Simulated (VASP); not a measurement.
OSZICAR of a VASP run on BaO2 (space group I4/mmm):

### OSZICAR
```
       N       E                     dE             d eps       ncg     rms          rms(c)
DAV:   1     0.122776625479E+03    0.12278E+03   -0.10669E+04    30   0.108E+03
DAV:   2    -0.133981471068E+02   -0.13617E+03   -0.13424E+03    45   0.246E+02
DAV:   3    -0.187728829382E+02   -0.53747E+01   -0.53637E+01    44   0.554E+01
DAV:   4    -0.188419134120E+02   -0.69030E-01   -0.69030E-01    38   0.514E+00
DAV:   5    -0.188419848264E+02   -0.71414E-04   -0.71414E-04    44   0.189E-01    0.924E+00
DAV:   6    -0.178138638838E+02    0.10281E+01   -0.37109E+00    30   0.125E+01    0.543E+00
DAV:   7    -0.177597414405E+02    0.54122E-01   -0.22427E-01    37   0.420E+00    0.247E+00
DAV:   8    -0.178045116781E+02   -0.44770E-01   -0.70865E-02    30   0.271E+00    0.311E-01
DAV:   9    -0.178123694615E+02   -0.78578E-02   -0.94428E-03    37   0.793E-01    0.134E-01
DAV:  10    -0.178129543889E+02   -0.58493E-03   -0.98576E-04    30   0.262E-01    0.517E-02
DAV:  11    -0.178130810356E+02   -0.12665E-03   -0.28690E-04    30   0.146E-01    0.172E-02
DAV:  12    -0.178130812633E+02   -0.22766E-06   -0.17990E-05    44   0.352E-02    0.369E-03
DAV:  13    -0.178130815351E+02   -0.27181E-06   -0.10673E-06    36   0.985E-03
   1 F= -.17813082E+02 E0= -.17813082E+02  d E =-.196739E-10
```

Task: Which electronic solver shows in the log?

Result: It is blocked Davidson (ALGO = Normal, or the opening steps of other solvers). The INCAR had ALGO = Normal.

Task: Can the final energy be trusted as converged?

Result: Only as far as self-consistency goes: the electronic loop met its threshold, but the run used the Γ point alone on a three-atom cell, which is too coarse for a trustworthy total energy. It stopped with EDIFF = 1E-6, NELM = 100 (PBEsol GGA, plane waves, VASP's PBE PAW potentials (set 64)).

The structure comes from a computed database's BaO2 entry; how it stands against other phases isn't given here. The cell was not relaxed at this level. The k-mesh is coarse (spacing up to 2.32 per Å, 2π included), so the energy shouldn't be taken as converged in it. The run is one of a series of settings (KPOINTS 1×1×1 Γ-centred mesh against the base run), some of them coarse on purpose.
